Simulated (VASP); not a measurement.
```xyz
4
Lattice="3.4809 0.0000 0.0000 -1.7404 3.0145 0.0000 0.0000 0.0000 4.8515" Properties=species:S:1:pos:R:3 pbc="T T T"
Ni     0.0000     0.0000     0.0000
Ni     0.0000     0.0000     2.4257
N      0.0000     2.0097     1.2129
N      1.7404     1.0048     3.6386
```
Starting moments (μB, in the order of the record's atoms Ni Ni N N): 2.0 2.0 0.0 0.0.

The base run (VASP): PBE GGA, plane waves, VASP's PBE PAW potentials (set 64). Numerical set-up: 520 eV cut-off, 7×7×4 Γ-centred mesh, Gaussian smearing of 0.050 eV, potentials Ni N.

One setting is varied; ΔE counts from the base run. The base run took about 40 core-seconds. Times come from single runs on busy shared machines, so they are rough: good to a factor of about 2.

Pressures at a finite cut-off, here 520 eV, hold a Pulay part, which wasn't tested here. They also scatter between runs that end at the same energy: at ΔE = 1.7 meV/atom they lie between -37.35 and -37.11 GPa. Differences that small are numerical noise, not an effect of the setting.

```tsv
setting	cost over the base run	electronic steps	bands	ΔE (meV/atom)	pressure (GPa)
ISPIN = 1, the spin start removed	[?]	[?]	19	1.7	-37.24
NUPDOWN = 1	within a factor of 2	17	21	4.9	-36.91
NUPDOWN = 4	within a factor of 2	17	21	136.9	-32.05
NUPDOWN = 2	within a factor of 2	17	21	18.8	-35.81
NUPDOWN = 0	within a factor of 2	17	21	1.7	-37.11
MAGMOM = 0.4 0.4 0.0 0.0	within a factor of 2	19	19	0.0	-37.35
MAGMOM = 0 0 0 0	within a factor of 2	19	19	1.7	-37.35
base run	reference	22	21	0.0	-37.25
MAGMOM = 2.0 -2.0 0.0 0.0	within a factor of 2	25	19	1.7	-37.23
MAGMOM = 4.0 4.0 0.0 0.0	within a factor of 2	37	23	0.0	-37.17
```

Question: Fill in the missing entries.

Answer: 
- ISPIN = 1, the spin start removed, cost over the base run: about 1/3
- ISPIN = 1, the spin start removed, electronic steps: 18

Left out are runs that failed, have no time on record or changed the cell.

The structure was generated: NiN was put into the NiAs type (P6_3/mmc), which need not be its known phase. The cell was not relaxed at this level.
